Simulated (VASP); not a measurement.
VASP runs on MgTe (space group P6_3mc) share one base input (PBE GGA, plane waves, VASP's PBE PAW potentials (set 64)) and change the settings named in each case.

**INCAR**
```
# general
SYSTEM  = MgTe
PREC    = Accurate
ENCUT   = 300
LREAL   = .FALSE.
LASPH   = .TRUE.

# electronic loop
EDIFF   = 1E-6
NELM    = 100
ALGO    = Normal
LMAXMIX = 4

# smearing
ISMEAR  = 0
SIGMA   = 0.01

# functional
GGA     = PE

# ions
ISIF    = 2

# output
LWAVE   = .FALSE.
LCHARG  = .FALSE.
```

File POSCAR:
```
MgTe
1
    4.6985290000     0.0000000000     0.0000000000
   -2.3492640000     4.0690450000     0.0000000000
    0.0000000000     0.0000000000     7.6133420000
Mg Te
2 2
Direct
  0.3333330000   0.6666670000   0.9959900000
  0.6666670000   0.3333330000   0.4959900000
  0.3333330000   0.6666670000   0.3740100000
  0.6666670000   0.3333330000   0.8740100000
```

KPOINTS:
```
Automatic mesh
0
Gamma
4 4 3
0 0 0
```

POTCAR, in this order: Mg Te (PBE.64 set). Program: vasp_std.

| change | E(σ→0) (eV/atom) |
|---|---|
| base run | -3.1858 |
| ENCUT = 390 | -3.1861 |
| EDIFF = 1E-03 | -3.1857 |
| KPOINTS 4×4×3 Γ-centred mesh shifted by (0.5, 0.5, 0.5) | (withheld) |
| ISYM = 0 | -3.1858 |
| NBANDS = 10 | -3.1858 |

Question: What belongs in the gaps?

Answer: 
- KPOINTS 4×4×3 Γ-centred mesh shifted by (0.5, 0.5, 0.5), E(σ→0) (eV/atom): -3.1944

The difference from the base run is a k-point sampling effect: the in-plane half shift gives a mesh without the hexagonal symmetry of the lattice, and neither mesh is shown to be converged.

Energies of different potentials or functionals have different zeros. Unless said otherwise, spin-orbit coupling is left out, though it shifts the bands of the heavy elements here.

The structure comes from a computed database's MgTe entry; how it stands against other phases isn't given here. The cell was not relaxed at this level, its lattice was scaled by up to 2.5 %.
